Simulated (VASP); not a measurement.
Computed with LDA (Ceperley-Alder, Perdew-Zunger), VASP's LDA PAW potentials (set 64) (plane waves; VASP).

The input files of a VASP run:

File POSCAR:
```
Ti2Co
6.730
  0.0000000000   0.5000000000   0.5000000000
  0.5000000000   0.0000000000   0.5000000000
  0.5000000000   0.5000000000   0.0000000000
Co Ti
2 4
direct
 -0.0026920000  -0.0063010000  -0.0029210000
  0.2525790000   0.2565050000   0.2510500000
  0.6138820000   0.6162110000   0.6375690000
  0.1311970000   0.6295390000   0.6215890000
  0.6377510000   0.6232480000   0.1107340000
  0.6172830000   0.1307980000   0.6319800000
```

### KPOINTS
```
kpoints
0
Gamma
  6 6 6
```

### INCAR
```
ALGO = Normal
EDIFF = 1E-6
ENCUT = 300
ISIF = 2
ISMEAR = -1
ISPIN = 2
LASPH = T
LCHARG = F
LMAXMIX = 4
LORBIT = 11
LREAL = F
LWAVE = F
MAGMOM = 2*3.0 4*0.0
NELM = 100
PREC = Accurate
SIGMA = 0.1
SYSTEM = Ti2Co
```

POTCAR, in this order: Co Ti_sv (LDA.64 set). Program: vasp_std.

At this cut-off the stress carries a Pulay error, which pulls relaxed volumes low.

### Question
Estimate the energy per atom (σ→0), cell moment, pressure, largest force, band gap (on the k-mesh).

### Answer

The energy per atom (σ→0) is -7.974 eV/atom, the cell moment is 0.00 μB and the band gap (on the k-mesh) comes out as none (metal, semimetal or under 0.01 eV). The pressure is 9.81 GPa and the largest force is 0.739 eV/Å.

**OSZICAR**
```
...
DAV:  17    -0.479978222864E+02   -0.56997E-03   -0.18450E-03 26478   0.413E-01    0.144E-01
DAV:  18    -0.479983123370E+02   -0.49005E-03   -0.13133E-03 27816   0.308E-01    0.177E-01
DAV:  19    -0.479987876753E+02   -0.47534E-03   -0.39768E-03 25616   0.503E-01    0.183E-01
DAV:  20    -0.479988135986E+02   -0.25923E-04   -0.17207E-03 25640   0.316E-01    0.116E-01
DAV:  21    -0.479988051735E+02    0.84252E-05   -0.19540E-04 25132   0.920E-02    0.524E-02
DAV:  22    -0.479988061869E+02   -0.10134E-05   -0.25399E-05 22550   0.497E-02    0.358E-02
DAV:  23    -0.479988064490E+02   -0.26206E-06   -0.31714E-06 15784   0.221E-02
   1 F= -.47998806E+02 E0= -.47845863E+02  d E =-.305887E+00  mag=    -0.0019
```

The structure comes from an entry of the Crystallography Open Database listed as Ti2Co, but it is a C15 Laves cell with Co on the large-atom sites and Ti on the small-atom sites, with very short Ti–Ti contacts of 2.3 to 2.5 Å. Real Ti2Co takes the Ti2Ni-type structure, and the C15 Laves phase is TiCo2, so the entry probably has its elements swapped. Treat this cell as hypothetical. The cell was not relaxed at this level, atoms are displaced from their ideal sites.
